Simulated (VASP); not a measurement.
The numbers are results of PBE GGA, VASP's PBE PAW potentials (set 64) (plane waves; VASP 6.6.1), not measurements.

A VASP calculation is set up with these files.

### INCAR
```
SYSTEM = MgSe
PREC = Normal
ENCUT = 400
EDIFF = 1E-5
NELM = 100
ALGO = Fast
LREAL = .FALSE.
LASPH = .TRUE.
ISMEAR = 0
SIGMA = 0.05
GGA = PE
LMAXMIX = 4
LWAVE = .FALSE.
LCHARG = .FALSE.
NELMIN = 4
IBRION = 2
ISIF = 2
NSW = 20
EDIFFG = -0.03
```

### KPOINTS
```
Regular mesh
0
Gamma
  7 7 4
0 0 0
```

POSCAR:
```
MgSe
1
    4.2543080605     0.0000000000     0.0000000000
   -2.1271540303     3.6843385886     0.0000000000
    0.0000000000     0.0000000000     6.8640680023
Mg Se
2 2
Direct
  0.6666670000   0.3333330000   0.4983100000
  0.3333330000   0.6666670000   0.9983100000
  0.6666670000   0.3333330000   0.8766900000
  0.3333330000   0.6666670000   0.3766900000
```

POTCAR, in this order: Mg Se (PBE.64 set). Program: vasp_std.

The run wrote:

OUTCAR:
```
 ion  position               nearest neighbor table
   1  0.667  0.333  0.498-   4 2.59   4 2.59   4 2.59   3 2.60
   2  0.333  0.667  0.998-   3 2.59   3 2.59   3 2.59   4 2.60
   3  0.667  0.333  0.877-   2 2.59   2 2.59   2 2.59   1 2.60
   4  0.333  0.667  0.377-   1 2.59   1 2.59   1 2.59   2 2.60
  LATTYP: Found a hexagonal cell.
 ALAT       =     4.2543080605
 C/A-ratio  =     1.6134393431
 Subroutine PRICEL returns:
 Original cell was already a primitive cell.
 Subroutine GETGRP returns: Found 12 space group operations
The static configuration has the point symmetry C_3v.
 The point group associated with its full space group is C_6v.
The dynamic configuration has the point symmetry C_3v.
 Subroutine INISYM returns: Found 12 space group operations
 Subroutine IBZKPT returns following result:
 Found     24 irreducible k-points:

 Following reciprocal coordinates:
            Coordinates               Weight
  0.000000  0.000000  0.000000      1.000000
  0.142857 -0.000000  0.000000      6.000000
  0.285714 -0.000000  0.000000      6.000000
  0.428571 -0.000000  0.000000      6.000000
  0.142857  0.142857  0.000000      6.000000
  0.285714  0.142857  0.000000     12.000000
  0.428571  0.142857  0.000000      6.000000
  0.285714  0.285714  0.000000      6.000000
  0.000000  0.000000  0.250000      2.000000
  0.142857 -0.000000  0.250000     12.000000
  0.285714 -0.000000  0.250000     12.000000
  0.428571 -0.000000  0.250000     12.000000
  0.142857  0.142857  0.250000     12.000000
  0.285714  0.142857  0.250000     24.000000
  0.428571  0.142857  0.250000     12.000000
  0.285714  0.285714  0.250000     12.000000
  0.000000  0.000000  0.500000      1.000000
  0.142857 -0.000000  0.500000      6.000000
  0.285714 -0.000000  0.500000      6.000000
  0.428571 -0.000000  0.500000      6.000000
  0.142857  0.142857  0.500000      6.000000
  0.285714  0.142857  0.500000     12.000000
  0.428571  0.142857  0.500000      6.000000
  0.285714  0.285714  0.500000      6.000000
   k-points           NKPTS =     24   k-points in BZ     NKDIM =     24   number of bands    NBANDS=     12
   number of dos      NEDOS =    301   number of ions     NIONS =      4
   total plane-waves  NPLWV =  20736
   dimension x,y,z NGX =    24 NGY =   24 NGZ =   36
   dimension x,y,z NGXF=    48 NGYF=   48 NGZF=   72
   ions per type =               2   2
   PREC   = normal    normal or accurate (medium, high low for compatibility)
   ISTART =      0    job   : 0-new  1-cont  2-samecut
   ICHARG =      2    charge: 1-file 2-atom 10-const
   ISPIN  =      1    spin polarized calculation?
   LNONCOLLINEAR =      F non collinear calculations
   LSORBIT =      F    spin-orbit coupling
   INIWAV =      1    electr: 0-lowe 1-rand  2-diag
   ENCUT  =  400.0 eV  29.40 Ry    5.42 a.u.   6.94  6.94 11.19*2*pi/ulx,y,z
   NELM   =    100;   NELMIN=  4; NELMDL= -5     # of ELM steps
   EDIFF  = 0.1E-04   stopping-criterion for ELM
   LREAL  =      F    real-space projection
   NLSPLINE    = F    spline interpolate recip. space projectors
   LMAXMIX     =    4 max onsite mixed and CHGCAR
   VOSKOWN=      0    Vosko Wilk Nusair interpolation
   EDIFFG = -.3E-01   stopping-criterion for IOM
   NSW    =     20    number of steps for IOM
   NBLOCK =      1;   KBLOCK =     20    inner block; outer block
   IBRION =      2    ionic relax: 0-MD 1-quasi-New 2-CG
   NFREE  =      1    steps in history (QN), initial steepest desc. (CG)
   ISIF   =      2    stress and relaxation
   ISYM   =      2    0-nonsym 1-usesym 2-fastsym
   TEIN   =    0.0    initial temperature
   TEBEG  =    0.0;   TEEND  =   0.0 temperature during run
   SMASS  =  -3.00    Nose mass-parameter (am)
   PSTRESS=    0.0 pullay stress
...
```

File OSZICAR:
```
       N       E                     dE             d eps       ncg     rms          rms(c)
DAV:   1     0.559759065637E+02    0.55976E+02   -0.50633E+03   576   0.855E+02
DAV:   2    -0.109319159986E+02   -0.66908E+02   -0.62665E+02   868   0.143E+02
DAV:   3    -0.157076201092E+02   -0.47757E+01   -0.47576E+01   732   0.434E+01
DAV:   4    -0.157620389518E+02   -0.54419E-01   -0.54399E-01   680   0.565E+00
DAV:   5    -0.157627052962E+02   -0.66634E-03   -0.66631E-03   736   0.635E-01    0.421E+00
RMM:   6    -0.151064865806E+02    0.65622E+00   -0.10860E+00   576   0.490E+00    0.254E+00
RMM:   7    -0.150526740365E+02    0.53813E-01   -0.85279E-01   576   0.443E+00    0.137E+00
RMM:   8    -0.150702449417E+02   -0.17571E-01   -0.11975E-01   576   0.182E+00    0.624E-01
RMM:   9    -0.150588340240E+02    0.11411E-01   -0.27035E-02   576   0.858E-01    0.109E-01
RMM:  10    -0.150602856315E+02   -0.14516E-02   -0.10477E-02   576   0.520E-01    0.192E-01
RMM:  11    -0.150595685801E+02    0.71705E-03   -0.11160E-03   576   0.205E-01    0.677E-02
RMM:  12    -0.150594967266E+02    0.71853E-04   -0.42904E-04   576   0.113E-01    0.176E-02
RMM:  13    -0.150595046009E+02   -0.78743E-05   -0.89913E-05   528   0.551E-02
   1 F= -.15059505E+02 E0= -.15059505E+02  d E =-.150595E+02
```

File OUTCAR:
```
------------------------ aborting loop because EDIFF is reached ----------------------------------------
  FORCE on cell =-STRESS in cart. coord.  units (eV):
  Direction    XX          YY          ZZ          XY          YZ          ZX
  --------------------------------------------------------------------------------------
  Total       -0.0099912     -0.0099912      0.0296860      0.0000000      0.0000000      0.0000000
  in kB       -0.1487843     -0.1487843      0.4420715      0.0000000      0.0000000      0.0000000
  external PRESSURE =       0.0481676 kB  Pullay stress =       0.0000000 kB
  volume of cell :      107.59
      direct lattice vectors                 reciprocal lattice vectors
     4.254308060  0.000000000  0.000000000     0.235055851  0.135709568  0.000000000
    -2.127154030  3.684338589  0.000000000     0.000000000  0.271419137  0.000000000
     0.000000000  0.000000000  6.864068002     0.000000000  0.000000000  0.145686202
 POSITION                                       TOTAL-FORCE (eV/Angst)
 -----------------------------------------------------------------------------------
      2.12716      1.22811      3.42043         0.000000      0.000000     -0.013080
     -0.00000      2.45623      6.85247         0.000000      0.000000     -0.013080
      2.12716      1.22811      6.01766         0.000000     -0.000000      0.013080
     -0.00000      2.45623      2.58563        -0.000000      0.000000      0.013080
 -----------------------------------------------------------------------------------
    total drift:                               -0.000755      0.000436      0.000305
  FREE ENERGIE OF THE ION-ELECTRON SYSTEM (eV)
  ---------------------------------------------------
  free  energy   TOTEN  =       -15.0595046009 eV

  energy  without entropy=      -15.0595046009  energy(sigma->0) =      -15.05950460

 reached required accuracy - stopping structural energy minimisation
```
(Selected blocks of OUTCAR.)

The structure comes from a computed database's MgSe entry (P6_3mc); how it stands against other phases isn't given here. It was relaxed first.
